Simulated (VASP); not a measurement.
Method: PBE GGA with D3 dispersion (Becke-Johnson damping), VASP's PBE PAW potentials (set 64) (plane waves; VASP).

Input for VASP

**KPOINTS**
```
Automatic mesh
0
Gamma
12 12 1
0 0 0
```

POSCAR:
```
HfS2 monolayer
1.0
  3.6160923954   0.0000000000   0.0000000000
 -1.8080461977   3.1316276771   0.0000000000
  0.0000000000   0.0000000000  19.0708521307
S Hf
2 1
direct
  0.6666670000   0.3333330000   0.4238775655
  0.3333330000   0.6666670000   0.5761224345
  1.0000000000   1.0000000000   0.5000000000
```

KPOINTS_OPT:
```
k-points along high-symmetry lines
15
Line-mode
Reciprocal
  0.000000   0.000000   0.000000 ! GAMMA
  0.500000   0.000000   0.000000 ! M

  0.500000   0.000000   0.000000 ! M
  0.333333   0.333333   0.000000 ! K

  0.333333   0.333333   0.000000 ! K
  0.000000   0.000000   0.000000 ! GAMMA
```

INCAR:
```
IDIPOL = 3
EDIFF = 1E-6   # SCF stop (eV)
LREAL = F   # projection in real space or not
LORBIT = 11   # lm-projected
IVDW = 12
GGA = PE
SIGMA = 0.05
LDIPOL = T
EFIELD = 0.05
PREC = Accurate
LMAXMIX = 6
ENCUT = 400
NELM = 100   # most electronic steps
ISYM = 0
ALGO = Normal   # blocked Davidson
LVHAR = T
LCHARG = F
LASPH = T
ISIF = 2   # forces and stress, cell fixed
DIPOL = 0.5 0.5 0.5
ISMEAR = 0
SYSTEM = HfS2 monolayer
LWAVE = F
```

POTCAR, in this order: S Hf_pv (PBE.64 set). Program: vasp_std.

The resulting files:

File OUTCAR:
```
 ion  position               nearest neighbor table
   1  0.667  0.333  0.424-   3 2.54   3 2.54   3 2.54
   2  0.333  0.667  0.576-   3 2.54   3 2.54   3 2.54
   3  0.000  0.000  0.500-   1 2.54   2 2.54   2 2.54   1 2.54   1 2.54   2 2.54
 Subroutine IBZKPT returns following result:
 Found     74 irreducible k-points:

 Following reciprocal coordinates:
            Coordinates               Weight
  0.000000  0.000000  0.000000      1.000000
  0.083333  0.000000  0.000000      2.000000
  0.000000  0.083333  0.000000      2.000000
 -0.083333  0.083333  0.000000      2.000000
  0.166667  0.000000  0.000000      2.000000
  0.000000  0.166667  0.000000      2.000000
 -0.166667  0.166667  0.000000      2.000000
  0.250000 -0.000000  0.000000      2.000000
  0.000000  0.250000  0.000000      2.000000
 -0.250000  0.250000  0.000000      2.000000
  0.333333 -0.000000  0.000000      2.000000
  0.000000  0.333333  0.000000      2.000000
 -0.333333  0.333333  0.000000      2.000000
  0.416667 -0.000000  0.000000      2.000000
  0.000000  0.416667  0.000000      2.000000
 -0.416667  0.416667  0.000000      2.000000
  0.500000 -0.000000  0.000000      1.000000
  0.000000  0.500000  0.000000      1.000000
  0.500000  0.500000  0.000000      1.000000
  0.083333  0.083333  0.000000      2.000000
 -0.083333  0.166667  0.000000      2.000000
 -0.166667  0.083333  0.000000      2.000000
  0.166667  0.083333  0.000000      2.000000
 -0.083333  0.250000  0.000000      2.000000
 -0.250000  0.166667  0.000000      2.000000
 -0.166667  0.250000  0.000000      2.000000
  0.083333  0.166667  0.000000      2.000000
  0.250000 -0.083333  0.000000      2.000000
  0.250000  0.083333  0.000000      2.000000
 -0.083333  0.333333  0.000000      2.000000
 -0.333333  0.250000  0.000000      2.000000
...
```

File OSZICAR:
```
       N       E                     dE             d eps       ncg     rms          rms(c)
DAV:   1     0.961604196898E+02    0.96160E+02   -0.90007E+03  2820   0.904E+02
DAV:   2    -0.140488111387E+02   -0.11021E+03   -0.10828E+03  2879   0.187E+02
DAV:   3    -0.245848891187E+02   -0.10536E+02   -0.10508E+02  3088   0.584E+01
DAV:   4    -0.247526187264E+02   -0.16773E+00   -0.16745E+00  3157   0.880E+00
DAV:   5    -0.247576969402E+02   -0.50782E-02   -0.50767E-02  3089   0.142E+00    0.499E+01
DAV:   6    -0.230321141120E+02    0.17256E+01   -0.56884E+00  2829   0.120E+01    0.373E+01
DAV:   7    -0.230532531475E+02   -0.21139E-01   -0.25182E+00  2969   0.987E+00    0.814E+00
DAV:   8    -0.229199255921E+02    0.13333E+00   -0.60909E-01  2612   0.488E+00    0.250E+00
DAV:   9    -0.229190778879E+02    0.84770E-03   -0.57450E-02  3461   0.152E+00    0.909E-01
DAV:  10    -0.229185390909E+02    0.53880E-03   -0.59258E-03  3042   0.423E-01    0.276E-01
DAV:  11    -0.229181908793E+02    0.34821E-03   -0.12002E-03  3135   0.193E-01    0.220E-01
DAV:  12    -0.229181629997E+02    0.27880E-04   -0.10730E-04  3081   0.629E-02    0.165E-01
DAV:  13    -0.229182228373E+02   -0.59838E-04   -0.71104E-05  3018   0.440E-02    0.343E-02
DAV:  14    -0.229184116611E+02   -0.18882E-03   -0.81732E-05  2745   0.398E-02    0.236E-02
DAV:  15    -0.229185344888E+02   -0.12283E-03   -0.22022E-05  2871   0.205E-02    0.371E-02
DAV:  16    -0.229185804261E+02   -0.45937E-04   -0.57416E-06  2796   0.926E-03    0.108E-02
DAV:  17    -0.229186024357E+02   -0.22010E-04   -0.14277E-06  2507   0.428E-03    0.898E-03
DAV:  18    -0.229186214964E+02   -0.19061E-04   -0.11320E-06  2384   0.415E-03    0.218E-03
DAV:  19    -0.229186359375E+02   -0.14441E-04   -0.59602E-07  2237   0.341E-03    0.714E-03
DAV:  20    -0.229186526421E+02   -0.16705E-04   -0.98639E-07  2195   0.346E-03    0.122E-03
DAV:  21    -0.229186569444E+02   -0.43023E-05   -0.14626E-07  2475   0.135E-03    0.331E-04
DAV:  22    -0.229186600706E+02   -0.31261E-05   -0.11196E-07  2174   0.104E-03    0.290E-04
DAV:  23    -0.229186610741E+02   -0.10035E-05   -0.32898E-08  2174   0.601E-04    0.511E-04
DAV:  24    -0.229186613737E+02   -0.29963E-06   -0.97145E-09  2013   0.305E-04
   1 F= -.23606520E+02 E0= -.23606520E+02  d E =-.227675E-17
       N       E                     dE             ncg
```

**OUTCAR**
```
------------------------ aborting loop because EDIFF is reached ----------------------------------------
 Edisp (eV)   -0.68786
  FORCE on cell =-STRESS in cart. coord.  units (eV):
  Direction    XX          YY          ZZ          XY          YZ          ZX
  --------------------------------------------------------------------------------------
  Total      -0.13183    -0.13184    -0.04959    -0.00001    -0.00002     0.00004
  in kB      -0.97805    -0.97812    -0.36786    -0.00009    -0.00017     0.00030
  external pressure =       -0.77 kB  Pullay stress =        0.00 kB
  volume of cell :      215.96
      direct lattice vectors                 reciprocal lattice vectors
     3.616092395  0.000000000  0.000000000     0.276541606  0.159661381  0.000000000
    -1.808046198  3.131627677  0.000000000     0.000000000  0.319322762  0.000000000
     0.000000000  0.000000000 19.070852131     0.000000000  0.000000000  0.052436042
  FREE ENERGIE OF THE ION-ELECTRON SYSTEM (eV)
  ---------------------------------------------------
  free  energy   TOTEN  =       -23.6065204772 eV

  energy  without entropy=      -23.6065204772  energy(sigma->0) =      -23.60652048

 total charge

# of ion       s       p       d       tot
------------------------------------------
    1        1.342   2.429   0.000   3.771
    2        1.341   2.431   0.000   3.772
    3        0.312   6.529   1.436   8.277
--------------------------------------------------
tot          2.995  11.389   1.436  15.820
```
(Selected blocks of OUTCAR.)

File OUTCAR:
```
 val. band max:       -3.3917085040   @ k =   0.0000   0.0000   0.0000

 cond. band min:      -2.1593407136   @ k =   0.5000   0.5000   0.0000


 Fermi energy:        -3.1054445465

 k-point     1 :       0.0000    0.0000    0.0000
  band No.  band energies     occupation
      1     -34.0336      2.00000
      2     -33.9201      2.00000
      3     -33.9201      2.00000
      4     -16.2551      2.00000
      5     -14.8551      2.00000
      6      -7.5120      2.00000
      7      -5.9961      2.00000
      8      -5.9961      2.00000
      9      -4.3193      2.00000
     10      -3.3917      2.00000
     11      -3.3917      2.00000
     12      -1.3140      0.00000
     13      -1.3140      0.00000
     14      -0.6075      0.00000
     15       1.9343      0.00000

 k-point     2 :       0.0833    0.0000    0.0000
  band No.  band energies     occupation
      1     -34.0310      2.00000
      2     -33.9337      2.00000
      3     -33.9232      2.00000
      4     -16.1736      2.00000
      5     -14.8599      2.00000
      6      -7.4216      2.00000
      7      -6.1818      2.00000
      8      -5.9542      2.00000
      9      -4.1436      2.00000
     10      -3.9056      2.00000
     11      -3.5927      2.00000
     12      -1.2912      0.00000
     13      -1.0602      0.00000
     14      -0.4489      0.00000
     15       1.8808      0.00000

 k-point     3 :       0.0000    0.0833    0.0000
  band No.  band energies     occupation
      1     -34.0310      2.00000
      2     -33.9337      2.00000
      3     -33.9232      2.00000
      4     -16.1736      2.00000
      5     -14.8599      2.00000
      6      -7.4216      2.00000
      7      -6.1818      2.00000
      8      -5.9542      2.00000
      9      -4.1436      2.00000
     10      -3.9056      2.00000
     11      -3.5927      2.00000
     12      -1.2912      0.00000
     13      -1.0602      0.00000
     14      -0.4489      0.00000
     15       1.8808      0.00000
...
```

The cell holds a wide vacuum, so values per volume refer to the whole cell. The sign of EFIELD follows VASP, where electrons move along the field's direction. Unless said otherwise, spin-orbit coupling is left out, though it shifts the bands of the heavy elements here.

The cell is a sheet with vacuum, built from a generated structure.
